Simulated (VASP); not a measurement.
# Driving VASP from ASE on BW, part 2 of 4

Do ASE scripts that read BW from different structure formats give one answer, and do several routes find one equilibrium volume? All runs use PBEsol. Left out of this account: at least 1 further run (fields: a reference on another mesh). The start is a cell from a database of measured crystal structures.

VASP 6.6.1; PBEsol; plane waves and PAW (B, W).

So far. Step 2 (A single point (PBEsol, through ASE)): The pressure is 2.63 GPa and the largest force 2.106 eV/Å, so the cell is not at a minimum at these settings.

### Step 3. A single point (PBEsol, through ASE), try 2

System of this step: BW. Symmetry: I4_1/amd, No. 141, tetragonal system. The conventional cell has a = 3.115 Å, b = 3.115 Å, c = 16.930 Å, α = 90.00°, β = 90.00°, γ = 90.00°. Nearest to B lie 2 B at 1.74 Å and 7 W at 2.24 to 2.62 Å. W has 7 B at 2.24 to 2.62 Å nearest. Farther neighbours are not listed.

The single point through ASE, with the structure read from a CIF with its space group. The file expands to the conventional cell of 16 atoms, on a 9×9×2 mesh.

Contents of run.py:

```python
import numpy as np
from ase.calculators.vasp import Vasp
from ase.io import read
from ase.dft.bandgap import bandgap

atoms = read('BW.cif')

calc = Vasp(
    xc='pbesol',
    pp='PBE',
    prec='Accurate',
    encut=420,
    ediff=1e-06,
    nelm=100,
    ismear=-1,
    sigma=0.05,
    lreal=False,
    algo='Normal',
    nbands=52,
    lasph=True,
    lorbit=11,
    lwave=False,
    lcharg=False,
    kpar=8,
    isif=2,
    pp_version='64',
    setups={'B': '', 'W': ''},
    kpts=(9, 9, 2),
    gamma=True,
    txt='vasp.out',
)
atoms.calc = calc

print("energy (eV):", round(atoms.get_potential_energy(), 6))
print("Fermi level (eV):", round(calc.get_fermi_level(), 4))
print("forces (eV/A):")
print(np.round(atoms.get_forces(), 4))
print("stress (GPa, Voigt, tension positive):", np.round(atoms.get_stress() * 160.21766, 3))
gap, p1, p2 = bandgap(calc, direct=False)
print("gap on the mesh (eV):", round(gap, 4))
```

Contents of BW.cif:

```cif
data_BW
_cell_length_a 3.11500000
_cell_length_b 3.11500000
_cell_length_c 16.93000000
_cell_angle_alpha 90.00000000
_cell_angle_beta 90.00000000
_cell_angle_gamma 90.00000000
_space_group_name_H-M_alt 'I4_1/amd'
_space_group_name_Hall 'I 4bw 2bw -1bw'
_space_group_IT_number 141
loop_
_space_group_symop_operation_xyz
'x,y,z'
'-y,x+1/2,z+1/4'
'-x+1/2,-y+1/2,z+1/2'
'y+1/2,-x,z+3/4'
'x,-y+1/2,-z+1/4'
'-y,-x,-z'
'-x+1/2,y,-z+3/4'
'y+1/2,x+1/2,-z+1/2'
'-x,-y+1/2,-z+1/4'
'y,-x,-z'
'x+1/2,y,-z+3/4'
'-y+1/2,x+1/2,-z+1/2'
'-x,y,z'
'y,x+1/2,z+1/4'
'x+1/2,-y+1/2,z+1/2'
'-y+1/2,-x,z+3/4'
'x+1/2,y+1/2,z+1/2'
'-y+1/2,x,z+3/4'
'-x,-y,z'
'y,-x+1/2,z+1/4'
'x+1/2,-y,-z+3/4'
'-y+1/2,-x+1/2,-z+1/2'
'-x,y+1/2,-z+1/4'
'y,x,-z'
'-x+1/2,-y,-z+3/4'
'y+1/2,-x+1/2,-z+1/2'
'x,y+1/2,-z+1/4'
'-y,x,-z'
'-x+1/2,y+1/2,z+1/2'
'y+1/2,x,z+3/4'
'x,-y,z'
'-y,-x+1/2,z+1/4'
loop_
_atom_site_label
_atom_site_type_symbol
_atom_site_symmetry_multiplicity
_atom_site_Wyckoff_symbol
_atom_site_fract_x
_atom_site_fract_y
_atom_site_fract_z
_atom_site_occupancy
B1 B 8 e 0.0000000000 0.0000000000 0.3520000000 1
W1 W 8 e 0.0000000000 0.0000000000 0.1970000000 1
```

Potentials, in the order of the species: B and W (PBE family, release 64).

Command:

```
$ export ASE_VASP_COMMAND="mpirun -np 8 vasp_std"
$ python run.py
```

The program printed:

```text
energy (eV): -173.112483
Fermi level (eV): 9.346
forces (eV/A):
[[ 0.      0.     -2.1085]
 [ 0.     -0.     -2.1085]
 [-0.      0.     -2.1085]
 [ 0.     -0.     -2.1085]
 [-0.      0.      2.1085]
 [-0.      0.      2.1085]
 [ 0.      0.      2.1085]
 [ 0.      0.      2.1085]
 [ 0.     -0.      0.5901]
 [-0.     -0.      0.5901]
 [-0.      0.      0.5901]
 [ 0.      0.      0.5901]
 [-0.      0.     -0.5901]
 [ 0.     -0.     -0.5901]
 [ 0.      0.     -0.5901]
 [ 0.      0.     -0.5901]]
stress (GPa, Voigt, tension positive): [-0.766 -0.766 -6.333 -0.    -0.    -0.   ]
gap on the mesh (eV): 0.0
```

Elapsed: 25 s, on 8 MPI ranks of Intel Xeon 6975P-C (Granite Rapids), shared host; peak memory 2.8 GiB.

The INCAR that ASE wrote:

```
ENCUT = 420.000000
SIGMA = 0.050000
EDIFF = 1.00e-06
ALGO = Normal
GGA = PS
PREC = Accurate
ISIF = 2
ISMEAR = -1
KPAR = 8
LORBIT = 11
NBANDS = 52
NELM = 100
LASPH = .TRUE.
LCHARG = .FALSE.
LWAVE = .FALSE.
LREAL = .FALSE.
```

The KPOINTS that ASE wrote:

```
KPOINTS created by Atomic Simulation Environment
0
Gamma
9 9 2
0 0 0
```

vasp.out:

```text
[banner, memory and clock lines left out]
running    8 mpi-ranks, on    1 nodes
 distrk:  each k-point on    1 cores,    8 groups
 distr:  one band on    1 cores,    1 groups

 POSCAR found type information on POSCAR B W
 POSCAR found :  2 types and      16 ions
 [... a notice as in an earlier step ...]

 [... a notice as in an earlier step ...]

 LDA part: xc-table for (Slater+PW92), standard interpolation
 POSCAR, INCAR and KPOINTS ok, starting setup
 FFT: planning ... GRIDC
 FFT: planning ... GRID_SOFT
 FFT: planning ... GRID
 WAVECAR not read
 entering main loop
       N       E                     dE             d eps       ncg     rms          rms(c)
DAV:   1     0.194169566886E+03    0.19417E+03   -0.28713E+04  3120   0.107E+03
DAV:   2    -0.162406605001E+03   -0.35658E+03   -0.33596E+03  3652   0.290E+02
DAV:   3    -0.190106774489E+03   -0.27700E+02   -0.26562E+02  4392   0.640E+01
DAV:   4    -0.190955582807E+03   -0.84881E+00   -0.83588E+00  4216   0.110E+01
DAV:   5    -0.190979761972E+03   -0.24179E-01   -0.24069E-01  4264   0.168E+00    0.858E+01
DAV:   6    -0.173760304709E+03    0.17219E+02   -0.75244E+01  4044   0.270E+01    0.352E+01
DAV:   7    -0.173257772282E+03    0.50253E+00   -0.90161E+00  4192   0.111E+01    0.919E+00
DAV:   8    -0.173141007313E+03    0.11676E+00   -0.29026E-01  3908   0.224E+00    0.730E-01
DAV:   9    -0.173133209036E+03    0.77983E-02   -0.34289E-02  4056   0.657E-01    0.176E-01
DAV:  10    -0.173132751010E+03    0.45803E-03   -0.34326E-03  3852   0.223E-01    0.674E-02
DAV:  11    -0.173132750424E+03    0.58547E-06   -0.43226E-04  3880   0.794E-02    0.190E-02
DAV:  12    -0.173132747822E+03    0.26028E-05   -0.22818E-05  4236   0.168E-02    0.877E-03
DAV:  13    -0.173132745291E+03    0.25309E-05   -0.12152E-05  3624   0.106E-02    0.366E-03
DAV:  14    -0.173132745416E+03   -0.12552E-06   -0.39222E-07  2096   0.325E-03
   1 F= -.17313275E+03 E0= -.17311248E+03  d E =-.405242E-01
```

OUTCAR, selected parts (step 3):

```text
  LATTYP: Found a simple tetragonal cell.
 ALAT       =     3.1150000000
 C/A-ratio  =     5.4349919743

 Found     30 irreducible k-points:

   k-points           NKPTS =     30   k-points in BZ     NKDIM =     30   number of bands    NBANDS=     52

   dimension x,y,z NGX =    24 NGY =   24 NGZ =  120
   dimension x,y,z NGXF=    48 NGYF=   48 NGZF=  240

   ENCUT  =  420.0 eV  30.87 Ry    5.56 a.u.   5.21  5.21 28.29*2*pi/ulx,y,z

   NELECT =      72.0000    total number of electrons

 E-fermi :   9.3460

 k-point     1 :       0.0000    0.0000    0.0000
  band No.  band energies     occupation
    ...
     33       8.7309      1.99999
     34       9.0030      1.99790
     35       9.0030      1.99790
     36       9.2995      1.43368
     37       9.2995      1.43368
     38       9.4495      0.22401
     39       9.5868      0.01606
     40       9.6578      0.00390
     41       9.6578      0.00390
     42       9.9634      0.00001
    ...

 k-point     2 :       0.1111    0.0000    0.0000
  band No.  band energies     occupation
    ...
     35       8.7028      1.99999
     36       8.8834      1.99981
     37       9.0397      1.99563
     38       9.2990      1.43826
     39       9.3661      0.80177
     40       9.5166      0.06376
     41       9.5835      0.01716
     42      10.1904      0.00000
     43      10.2338      0.00000
     44      10.3155      0.00000
    ...

  Total        0.7849471      0.7849471      6.4932183      0.0000000      0.0000000      0.0000000
  in kB        7.6555766      7.6555766     63.3282554      0.0000000      0.0000000      0.0000000
  external PRESSURE =      26.2131362 kB  Pullay stress =       0.0000000 kB

  energy-cutoff  :      420.00
  volume of cell :      164.28
      direct lattice vectors                 reciprocal lattice vectors
     3.115000000  0.000000000  0.000000000     0.321027287  0.000000000  0.000000000
     0.000000000  3.115000000  0.000000000     0.000000000  0.321027287  0.000000000
     0.000000000  0.000000000 16.930000000     0.000000000  0.000000000  0.059066745

 POSITION                                       TOTAL-FORCE (eV/Angst)
 -----------------------------------------------------------------------------------
      0.00000      0.00000      5.95936         0.000000      0.000000     -2.108540
      0.00000      1.55750     10.19186         0.000000     -0.000000     -2.108540
      1.55750      1.55750     14.42436        -0.000000      0.000000     -2.108540
      1.55750      0.00000      1.72686         0.000000     -0.000000     -2.108540
      0.00000      1.55750     15.20314        -0.000000      0.000000      2.108540
      0.00000      0.00000     10.97064        -0.000000      0.000000      2.108540
      1.55750      0.00000      6.73814         0.000000      0.000000      2.108540
      1.55750      1.55750      2.50564         0.000000      0.000000      2.108540
      0.00000      0.00000      3.33521         0.000000     -0.000000      0.590127
      0.00000      1.55750      7.56771        -0.000000     -0.000000      0.590127
      1.55750      1.55750     11.80021        -0.000000      0.000000      0.590127
      1.55750      0.00000     16.03271         0.000000      0.000000      0.590127
      0.00000      1.55750      0.89729        -0.000000      0.000000     -0.590127
      0.00000      0.00000     13.59479         0.000000     -0.000000     -0.590127
      1.55750      0.00000      9.36229         0.000000      0.000000     -0.590127
      1.55750      1.55750      5.12979         0.000000      0.000000     -0.590127
 -----------------------------------------------------------------------------------
    total drift:                                0.000000      0.000000      0.000000

  FREE ENERGIE OF THE ION-ELECTRON SYSTEM (eV)
  ---------------------------------------------------
  free  energy   TOTEN  =      -173.1327454163 eV

  energy  without entropy=     -173.0922212605  energy(sigma->0) =     -173.11248334

 total charge
# of ion       s       p       d       tot
------------------------------------------
    1        0.674   1.315   0.000   1.989
    2        0.674   1.315   0.000   1.989
    3        0.674   1.315   0.000   1.989
    4        0.674   1.315   0.000   1.989
    5        0.674   1.315   0.000   1.989
    6        0.674   1.315   0.000   1.989
    7        0.674   1.315   0.000   1.989
    8        0.674   1.315   0.000   1.989
    9        0.587   0.771   4.453   5.811
   10        0.587   0.771   4.453   5.811
   11        0.587   0.771   4.453   5.811
   12        0.587   0.771   4.453   5.811
   13        0.587   0.771   4.453   5.811
   14        0.587   0.771   4.453   5.811
   15        0.587   0.771   4.453   5.811
   16        0.587   0.771   4.453   5.811
--------------------------------------------------
tot         10.092  16.693  35.621  62.406

[... 2 parts as in an earlier step ...]

[... 7 further parts left out ...]
```

This step gave:

```
SCF cycles              : 14
electrons               : 72
bands                   : 52
irreducible k-points    : 30
free energy (TOTEN)     : -173.1327 eV
energy at zero smearing : -173.1125 eV
Fermi energy            : 9.346 eV
pressure                : 2.621 GPa
```

Force by atom:

| atom | x (eV/Å) | y (eV/Å) | z (eV/Å) | size |
| --- | --- | --- | --- | --- |
| B1 | 0.00 | 0.00 | -2.11 | 2.11 |
| B2 | 0.00 | 0.00 | -2.11 | 2.11 |
| B3 | 0.00 | 0.00 | -2.11 | 2.11 |
| B4 | 0.00 | 0.00 | -2.11 | 2.11 |
| B5 | 0.00 | 0.00 | 2.11 | 2.11 |
| B6 | 0.00 | 0.00 | 2.11 | 2.11 |
| B7 | 0.00 | 0.00 | 2.11 | 2.11 |
| B8 | 0.00 | 0.00 | 2.11 | 2.11 |
| W9 | 0.00 | 0.00 | 0.59 | 0.59 |
| W10 | 0.00 | 0.00 | 0.59 | 0.59 |
| W11 | 0.00 | 0.00 | 0.59 | 0.59 |
| W12 | 0.00 | 0.00 | 0.59 | 0.59 |
| W13 | 0.00 | 0.00 | -0.59 | 0.59 |
| W14 | 0.00 | 0.00 | -0.59 | 0.59 |
| W15 | 0.00 | 0.00 | -0.59 | 0.59 |
| W16 | 0.00 | 0.00 | -0.59 | 0.59 |

The energy lies -1.93 meV an atom from the first script, since this cell and mesh sample the zone at other points.

(Continued in part 3 of 4.)

[Lines on the potential files, build, host, timing and source positions are cut from VASP's logs without a mark.]

[Logs are printed without paths, hosts, clocks, repeated set-up lines and the standing remarks that a program may print on its own settings, such as how far it seeks lower states.]

[Hosts, paths, dates, database ids (printed as entryN), source tags and the programs' standing remarks are cut or masked in the printed files.]

[A measured line is paired with the nearest computed mode of its activity, which favours agreement.]

[In band tables of VASP the shares of atoms and orbitals are scaled to a sum of 1 inside the atoms' spheres.]
